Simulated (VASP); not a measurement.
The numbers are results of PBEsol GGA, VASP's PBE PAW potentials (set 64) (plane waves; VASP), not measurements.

Gaps are without spin-orbit coupling.

```yaml
volume_per_atom: 5.88 Å³/atom
band gap (over mesh and band path): 4.94 eV
smallest direct gap (over mesh and band path): 8.20 eV
hill_bulk_modulus: 387 GPa
hill_shear_modulus: 389 GPa
```

Which relaxed crystal gives these values?
(A) SnS2, P-3m1 (164)
(B) SrZn2As2, P-3m1 (164)
(C) Be2C, Fm-3m (225)
(D) BN, P6_3mc (186)

D, BN, P6_3mc (186)
